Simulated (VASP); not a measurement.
# K2NaScF6 (P1) in VASP: single point with r2SCAN

Aim: the single point of K2NaScF6 with r2SCAN.

Program: VASP 6.6.1. These are calculated values, not measurements. Logs are shortened: lines on timing, memory, paths and dates and some standing lists are left out, and cuts for length are marked.

## (1) The cell of the first run

The typed cell holds 10 atoms: a = 5.960 Å, b = 5.958 Å, c = 5.951 Å, α = 60.10°, β = 60.00°, γ = 59.97°.

## (2) Single point, r2SCAN

POSCAR

```
K2NaScF6
1.0
   -0.0007406500      4.2120639300      4.2162946600
    4.2067524600     -0.0028753500      4.2184293600
    4.2045662000      4.2120133600     -0.0006890900
K Sc F Na
2 1 6 1
Direct
    0.2553410000      0.2519940000      0.2590280000
    0.7616560000      0.7403400000      0.7615890000
    0.9974960000      0.0066760000      0.9962470000
    0.7492140000      0.2322020000      0.2366870000
    0.2255440000      0.7663420000      0.2523310000
    0.2343980000      0.7778470000      0.7612980000
    0.7759550000      0.2368980000      0.7549750000
    0.2460170000      0.2358860000      0.7559520000
    0.7564660000      0.7595470000      0.2348620000
    0.5059610000      0.4834920000      0.5083300000
```

INCAR.step1

```
SYSTEM = K2NaScF6
PREC = Accurate
ENCUT = 520
ISMEAR = -1
SIGMA = 0.1
LREAL = .FALSE.
LASPH = .TRUE.
NELM = 100
NBANDS = 50
GGA = PE
ALGO = Normal
EDIFF = 1E-4
LWAVE = .TRUE.
LCHARG = .FALSE.
```

INCAR.step2

```
SYSTEM = K2NaScF6
PREC = Accurate
ENCUT = 520
EDIFF = 1E-6
ISMEAR = -1
SIGMA = 0.1
LREAL = .FALSE.
LASPH = .TRUE.
NELM = 100
ALGO = Normal
ISIF = 2
LWAVE = .FALSE.
LCHARG = .FALSE.
METAGGA = R2SCAN
LMIXTAU = .TRUE.
NBANDS = 50
ISTART = 1
```

KPOINTS

```
Automatic mesh
0
Gamma
  4 4 4
  0 0.5 0.5
```

Potentials or basis: VASP PAW PBE potentials, release 64 (K_sv, Sc_sv, F, Na_pv).

On the command line:

```sh
> cat potpaw_PBE.64/K_sv/POTCAR potpaw_PBE.64/Sc_sv/POTCAR potpaw_PBE.64/F/POTCAR potpaw_PBE.64/Na_pv/POTCAR > POTCAR
> cp INCAR.step1 INCAR
> mpirun -np 1 vasp_std > vasp.out
> cp INCAR.step2 INCAR
> mpirun -np 1 vasp_std > vasp.out
```

OUTCAR:

```text
SYSTEM = K2NaScF6
   PREC = Accurate
   ENCUT = 520
   EDIFF = 1E-6
   ISMEAR = -1
   LREAL = .FALSE.
   LASPH = .TRUE.
   NELM = 100
   ISIF = 2
   METAGGA = R2SCAN
   ISTART = 1

 ion  position               nearest neighbor table
   1  0.255  0.252  0.259-   4 2.82   3 3.59   3 3.61
   2  0.762  0.740  0.762-   3 3.57   3 3.58
   3  0.997  0.007  0.996-   7 1.95   6 1.95   4 1.96   8 2.02   5 2.04   9 2.06   2 3.57   2 3.58
                             1 3.59   1 3.61
   4  0.749  0.232  0.237-   3 1.96  10 2.20   1 2.82
   5  0.226  0.766  0.252-   3 2.04  10 2.26
   6  0.234  0.778  0.761-   3 1.95  10 2.31
   7  0.776  0.237  0.755-   3 1.95  10 2.18
   8  0.246  0.236  0.756-   3 2.02  10 2.14
   9  0.756  0.760  0.235-   3 2.06  10 2.22
  10  0.506  0.483  0.508-   8 2.14   7 2.18   4 2.20   9 2.22   5 2.26   6 2.31

  Warning from LATTYP: Got some problem with cell dimensions!
  Tried to take original basis but could not verify dimensions!
  LATTYP: Found a triclinic cell.
 ALAT       =     5.9637448061
 B/A-ratio  =     1.4144491391
 C/A-ratio  =     0.9979338560
 COS(alpha) =     0.0002317127
 COS(beta)  =     0.5000140614
 COS(gamma) =     0.7076979498

  Lattice vectors:

 A1 = (   0.0021862600,  -4.2148887100,   4.2191184500)
 A2 = (   0.0014456100,  -0.0028247800,   8.4354131100)
 A3 = (  -4.2045662000,  -4.2120133600,   0.0006890900)

Analysis of symmetry for initial positions (statically):
=====================================================================
 Subroutine PRICEL returns:
 Original cell was already a primitive cell.

 Routine SETGRP: Setting up the symmetry group for a
 triclinic supercell.

 Subroutine GETGRP returns: Found  1 space group operations
 (whereof  1 operations were pure point group operations)
 out of a pool of  2 trial point group operations.

The static configuration has the point symmetry C_1 .

Analysis of symmetry for dynamics (positions and initial velocities):
=====================================================================
 Subroutine PRICEL returns:
 Original cell was already a primitive cell.

 Routine SETGRP: Setting up the symmetry group for a
 triclinic supercell.

 Subroutine GETGRP returns: Found  1 space group operations
 (whereof  1 operations were pure point group operations)
 out of a pool of  2 trial point group operations.

[... 121 lines left out ...]
   NFREE  =      0    steps in history (QN), initial steepest desc. (CG)
   ISIF   =      2    stress and relaxation
   ISYM   =      2    0-nonsym 1-usesym 2-fastsym
   POTIM  = 0.5000    time-step for ionic-motion
   TEBEG  =    0.0;   TEEND  =   0.0 temperature during run
   PSTRESS=    0.0 pullay stress
   NELECT =      78.0000    total number of electrons
   NUPDOWN=      -1.0000    fix difference up-down
   EMIN   =  10.00;   EMAX   =-10.00  energy-range for DOS
   EFERMI =   0.00;   METHOD = LEGACY
   ISMEAR =    -1;   SIGMA  =   0.10  broadening in eV -4-tet -1-fermi 0-gaus
   EFERMI_NEDOS =   21; number of points for ismear=-14 and -15
   IALGO  =     38    algorithm
   IMIX   =      4    mixing-type and parameters
     AMIX     =   0.40;   BMIX     =  1.00
     AMIX_MAG =   1.60;   BMIX_MAG =  1.00
  volume/ion in A,a.u.               =      14.95       100.88
  Fermi-wavevector in a.u.,A,eV,Ry     =   1.317953  2.490570 23.633328  1.737001
  Thomas-Fermi vector in A             =   2.447958
   LORBIT       =      0    0 simple, 1 ext, 2 COOP (PROOUT), +10 PAW based schemes
   METAGGA = R2SCAN    functional components
   LHFCALC =     F    Hartree Fock is set to
   AEXX    =    0.0000 exact exchange contribution
   IVDW    =     0    specifies the selected vdW correction
   LEPSILON=     F    determine dielectric tensor
   LRPA    =     F    only Hartree local field effects (RPA)
 non-spin polarized calculation
  energy-cutoff  :      520.00
  volume of cell :      149.49
 maximum number of plane-waves:      4041
 NGX is ok and might be reduce to    48
   NGX = 23   NGY = 23   NGZ = 23

 number of electron      77.9999993 magnetization

 Free energy of the ion-electron system (eV)
  ---------------------------------------------------
  ext. energy  EPLUGINS =         0.00000000
  ---------------------------------------------------
  free energy    TOTEN  =       -81.16396057 eV

  energy without entropy =      -81.16396057  energy(sigma->0) =      -81.16396057

 E-fermi :  -0.3967     XC(G=0):  -9.5874

 val. band max:       -2.8597886722   @ k =  -0.0000   0.1250   0.1250
 cond. band min:       5.0158009783   @ k =  -0.0000   0.1250   0.1250
 fundamental gap:      7.8755896506
 Fermi energy:        -0.3966774118

 k-point     1 :      -0.0000    0.1250    0.1250
  band No.  band energies     occupation
      1     -50.0667      2.00000
      2     -29.9653      2.00000
      3     -29.9365      2.00000
      4     -28.2799      2.00000
      5     -28.1781      2.00000
      6     -28.0516      2.00000
[... 1261 lines left out ...]
     49       8.9844      0.00000
     50       9.4246      0.00000

 [... further k-points ...]

------------------------ aborting loop because EDIFF is reached ----------------------------------------

  FORCE on cell =-STRESS in cart. coord.  units (eV):
  Direction    XX          YY          ZZ          XY          YZ          ZX
  --------------------------------------------------------------------------------------
  -------------------------------------------------------------------------------------
  Total        2.5686157      1.1900087     -0.1720181     -0.1089068      0.1205308      0.2077011
  in kB       27.5290091     12.7538581     -1.8435957     -1.1672037      1.2917831      2.2260266
  external PRESSURE =      12.8130905 kB  Pullay stress =       0.0000000 kB

 VOLUME and BASIS-vectors are now :
 -----------------------------------------------------------------------------
  energy-cutoff  :      520.00
  volume of cell :      149.49
      direct lattice vectors                 reciprocal lattice vectors
    -0.000740650  4.212063930  4.216294660    -0.118856064  0.118665321  0.118607946
     4.206752460 -0.002875350  4.218429360     0.118815346 -0.118585887  0.118487767
     4.204566200  4.212013360 -0.000689090     0.118938600  0.118668452 -0.118528484

 POSITION                                       TOTAL-FORCE (eV/Angst)
 -----------------------------------------------------------------------------------
      2.14899      2.16582      2.13943        -0.038211     -0.001483     -0.060377
      6.31601      6.41384      6.33391        -0.004880     -0.134355      0.021393
      4.21613      8.39770      4.23321         0.020403      1.091006     -0.430128
      1.97143      4.15200      4.13827         0.741817     -0.038411      0.124498
      4.28459      2.01062      4.18355        -0.066976     -0.041706      0.016053
      6.47296      4.19166      4.26906        -1.050787      0.150675     -0.123353
      4.17034      6.44766      4.27047         0.057554     -0.813991     -0.014811
      4.17058      4.21964      2.03183         0.212665      0.067230     -0.101958
      4.18216      4.17334      6.39342        -0.096382     -0.006004      0.265615
      4.17086      4.27084      4.17251         0.224797     -0.272962      0.303068
 -----------------------------------------------------------------------------------
    total drift:                                0.007014     -0.006221     -0.018107

  FREE ENERGIE OF THE ION-ELECTRON SYSTEM (eV)
  ---------------------------------------------------
  free  energy   TOTEN  =       -81.1639605670 eV

  energy  without entropy=      -81.1639605669  energy(sigma->0) =      -81.16396057
```

OSZICAR.step1:

```text
N       E                     dE             d eps       ncg     rms          rms(c)
DAV:   1     0.113240492056E+04    0.11324E+04   -0.37385E+04  3200   0.165E+03
DAV:   2     0.737220257220E+02   -0.10587E+04   -0.10236E+04  3736   0.522E+02
DAV:   3    -0.516545997796E+02   -0.12538E+03   -0.12373E+03  3694   0.196E+02
DAV:   4    -0.606071341310E+02   -0.89525E+01   -0.89243E+01  5432   0.550E+01
DAV:   5    -0.608338192200E+02   -0.22669E+00   -0.22636E+00  5248   0.628E+00    0.199E+01
DAV:   6    -0.533808915045E+02    0.74529E+01   -0.27799E+01  4944   0.386E+01    0.873E+00
DAV:   7    -0.534588505371E+02   -0.77959E-01   -0.26149E+00  4400   0.730E+00    0.553E+00
DAV:   8    -0.534330627461E+02    0.25788E-01   -0.64341E-01  5268   0.515E+00    0.143E+00
DAV:   9    -0.534053942099E+02    0.27669E-01   -0.10143E-01  4912   0.188E+00    0.418E-01
DAV:  10    -0.534053310622E+02    0.63148E-04   -0.20243E-02  5062   0.109E+00    0.148E-01
DAV:  11    -0.534056468199E+02   -0.31576E-03   -0.36585E-03  4784   0.488E-01    0.117E-01
DAV:  12    -0.534055395011E+02    0.10732E-03   -0.13794E-03  4374   0.289E-01    0.306E-02
DAV:  13    -0.534055355579E+02    0.39432E-05   -0.74506E-05  2608   0.774E-02
   1 F= -.53405536E+02 E0= -.53405536E+02  d E =-.543959E-10
```

Run time: 8.9 min. Hardware: 1 thread of Intel Xeon 6975P-C (Granite Rapids), shared host; peak memory 0.49 GiB.

What came out:

| Item | Value |
| --- | --- |
| Free energy | -81.1640 eV |
| Pressure | 1.3 GPa |
| Largest force | 1.173 eV/Å |
| Band gap on the k mesh | 7.88 eV |

Forces on the atoms (eV/Å):
```
K   -0.038 -0.001 -0.060
K   -0.005 -0.134  0.021
Sc   0.020  1.091 -0.430
F    0.742 -0.038  0.124
F   -0.067 -0.042  0.016
F   -1.051  0.151 -0.123
F    0.058 -0.814 -0.015
F    0.213  0.067 -0.102
F   -0.096 -0.006  0.266
Na   0.225 -0.273  0.303
```

Levels at points of the mesh, in eV from the valence-band top:
```csv
k point,band 36,band 37,band 38,band 39,band 40,band 41,band 42,band 43
"(0.00, 0.12, 0.12)",-0.33,-0.15,-0.13,0.00,7.88,7.92,8.02,8.09
```

Caveat: the PAW data sets were made with another functional, which shifts forces and pressure a little; a shifted mesh leaves out Γ, where band edges can lie.
